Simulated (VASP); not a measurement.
Method: PBEsol GGA, VASP's PBE PAW potentials (set 64) (plane waves; VASP 6.6.1).

Input for VASP

File POSCAR:
```
Ba
1
   -2.5079920000     2.5079920000     2.5079920000
    2.5079920000    -2.5079920000     2.5079920000
    2.5079920000     2.5079920000    -2.5079920000
Ba
1
Direct
  0.0000000000   0.0000000000   0.0000000000
```

**KPOINTS**
```
Automatic
0
Gamma
  8 8 8
```

INCAR:
```
LMAXMIX = 4   # l cut-off of mixed one-centre charges
PREC = Accurate
ALGO = Normal   # blocked Davidson
EDIFF = 1E-6   # SCF stop (eV)
ISIF = 2   # forces and stress, cell fixed
ISMEAR = 0   # Gaussian
SYSTEM = Ba
ENCUT = 300
GGA = PS   # PBEsol
LWAVE = .FALSE.
SIGMA = 0.1   # width (eV)
LCHARG = .FALSE.
LASPH = .TRUE.
NELM = 100   # most electronic steps
LREAL = .FALSE.   # projection in real space or not
```

POTCAR, in this order: Ba_sv (PBE.64 set). Program: vasp_std.

Output of the run:

### OSZICAR
```
       N       E                     dE             d eps       ncg     rms          rms(c)
DAV:   1     0.427482462827E+02    0.42748E+02   -0.32615E+03   530   0.589E+02
DAV:   2    -0.545734150460E+00   -0.43294E+02   -0.42841E+02   620   0.128E+02
DAV:   3    -0.211185786351E+01   -0.15661E+01   -0.15609E+01   692   0.272E+01
DAV:   4    -0.214754252559E+01   -0.35685E-01   -0.35661E-01   835   0.349E+00
DAV:   5    -0.214786458757E+01   -0.32206E-03   -0.32203E-03   730   0.213E-01    0.161E+00
DAV:   6    -0.214742289048E+01    0.44170E-03   -0.25284E-03   782   0.588E-01    0.952E-01
DAV:   7    -0.214729518293E+01    0.12771E-03   -0.51421E-03   632   0.818E-01    0.396E-02
DAV:   8    -0.214739227829E+01   -0.97095E-04   -0.27295E-04   844   0.102E-01    0.172E-02
DAV:   9    -0.214739574982E+01   -0.34715E-05   -0.49266E-06   731   0.218E-02    0.715E-03
DAV:  10    -0.214739603889E+01   -0.28907E-06   -0.17408E-06   562   0.103E-02
   1 F= -.21473960E+01 E0= -.21451416E+01  d E =-.450888E-02
```

### OUTCAR
```
------------------------ aborting loop because EDIFF is reached ----------------------------------------
  FORCE on cell =-STRESS in cart. coord.  units (eV):
  Direction    XX          YY          ZZ          XY          YZ          ZX
  --------------------------------------------------------------------------------------
  Total       -0.2703321     -0.2703321     -0.2703321      0.0000000      0.0000000     -0.0000000
  in kB       -6.8638819     -6.8638819     -6.8638819      0.0000000      0.0000000     -0.0000000
  external PRESSURE =      -6.8638819 kB  Pullay stress =       0.0000000 kB
  volume of cell :       63.10
      direct lattice vectors                 reciprocal lattice vectors
    -2.507992000  2.507992000  2.507992000     0.000000000  0.199362677  0.199362677
     2.507992000 -2.507992000  2.507992000     0.199362677  0.000000000  0.199362677
     2.507992000  2.507992000 -2.507992000     0.199362677  0.199362677  0.000000000
 POSITION                                       TOTAL-FORCE (eV/Angst)
 -----------------------------------------------------------------------------------
      0.00000      0.00000      0.00000        -0.000000      0.000000     -0.000000
 -----------------------------------------------------------------------------------
    total drift:                               -0.000000     -0.000000     -0.000000
  FREE ENERGIE OF THE ION-ELECTRON SYSTEM (eV)
  ---------------------------------------------------
  free  energy   TOTEN  =        -2.1473960389 eV

  energy  without entropy=       -2.1428871584  energy(sigma->0) =       -2.14514160
```
(Selected blocks of OUTCAR.)

### OUTCAR
```
 val. band max:        1.4581631840   @ k =  -0.3750   0.5000   0.2500

 cond. band min:       1.6386171251   @ k =   0.2500   0.2500   0.1250


 Fermi energy:         1.5068559560

 k-point     1 :       0.0000    0.0000    0.0000
  band No.  band energies     occupation
      1     -27.3308      2.00000
      2     -12.2626      2.00000
      3     -12.2626      2.00000
      4     -12.2626      2.00000
      5      -1.2366      2.00000
      6       3.3411      0.00000
      7       3.3411      0.00000
      8       3.3411      0.00000
      9       4.7726      0.00000

 k-point     2 :       0.1250    0.0000    0.0000
  band No.  band energies     occupation
      1     -27.3244      2.00000
      2     -12.3350      2.00000
      3     -12.2849      2.00000
      4     -12.2630      2.00000
      5      -0.9491      2.00000
      6       3.1175      0.00000
      7       3.1915      0.00000
      8       3.6387      0.00000
      9       4.4844      0.00000

 k-point     3 :       0.2500    0.0000    0.0000
  band No.  band energies     occupation
      1     -27.3091      2.00000
      2     -12.5030      2.00000
      3     -12.3382      2.00000
      4     -12.2640      2.00000
      5      -0.2244      2.00000
      6       2.6809      0.00000
      7       2.6846      0.00000
      8       4.4972      0.00000
      9       4.5209      0.00000

 k-point     4 :       0.3750    0.0000    0.0000
  band No.  band energies     occupation
      1     -27.2938      2.00000
      2     -12.6622      2.00000
      3     -12.3904      2.00000
      4     -12.2651      2.00000
      5       0.4531      2.00000
      6       2.3331      0.00000
      7       2.5275      0.00000
      8       4.7503      0.00000
      9       5.0885      0.00000

 k-point     5 :       0.5000    0.0000    0.0000
  band No.  band energies     occupation
      1     -27.2874      2.00000
      2     -12.7258      2.00000
      3     -12.4117      2.00000
...
```

Barium is a metal: the valence and conduction band edges printed above are taken only at the points of the 8 8 8 mesh, which misses the band crossings, so the space between them is no real gap. Unless said otherwise, spin-orbit coupling is left out, though it shifts the bands of the heavy elements here.

The structure is a typed Ba crystal. The cell was not relaxed at this level. The run is one of a series of settings (GGA = PS against the base run), some of them coarse on purpose.
